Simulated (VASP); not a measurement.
PtS2 (1T layered) is relaxed at rising pressure, each step from the one before. Symmetry mostly holds the structure type, and other phases were not tried. The k-mesh and the smearing change between 0 and 5 GPa, which can leave a small step in the series.

Consider the following.

```
CELL_PARAMETERS angstrom
      1.78291    -3.08810     0.00000
      1.78291     3.08810     0.00000
      0.00000     0.00000     4.82326
ATOMIC_POSITIONS crystal
  Pt 0.00000 0.00000 0.00000
  S  0.33333 0.66667 0.24838
  S  0.66667 0.33333 0.75162
```

These are PBEsol GGA, VASP's PBE PAW potentials (set 64) (plane waves; VASP) values and carry that method's errors. Run with 500 eV cut-off, Γ-centred meshes as listed, Gaussian smearing of 0.050 eV at 0 GPa and first-order Methfessel–Paxton smearing of 0.1 eV at the other pressures, potentials Pt S.

Without a dispersion term in the relaxation, distances and binding between the weakly bound layers, chains or molecules are unreliable, and so is what depends on them.

```json
[
 {"P (GPa)": "0", "V (Å³/atom)": "17.70", "H − H(0) (eV/atom)": "0.000", "space group": "P-3m1", "k-mesh": "7×7×5"},
 {"P (GPa)": "5", "V (Å³/atom)": "?", "H − H(0) (eV/atom)": "?", "space group": "P-3m1", "k-mesh": "10×10×7"},
 {"P (GPa)": "30", "V (Å³/atom)": "13.59", "H − H(0) (eV/atom)": "2.790", "space group": "P-3m1", "k-mesh": "10×10×8"},
 {"P (GPa)": "45", "V (Å³/atom)": "?", "H − H(0) (eV/atom)": "?", "space group": "P-3m1", "k-mesh": "10×10×8"}
]
```

Problem. Complete the blanks.

Solution. 
- 5, V (Å³/atom): 15.89
- 5, H − H(0) (eV/atom): 0.516
- 45, V (Å³/atom): 12.86
- 45, H − H(0) (eV/atom): 4.027

Pressures at which the relaxation failed are left out.

The compound is PtS2 in the 1T layered structure.
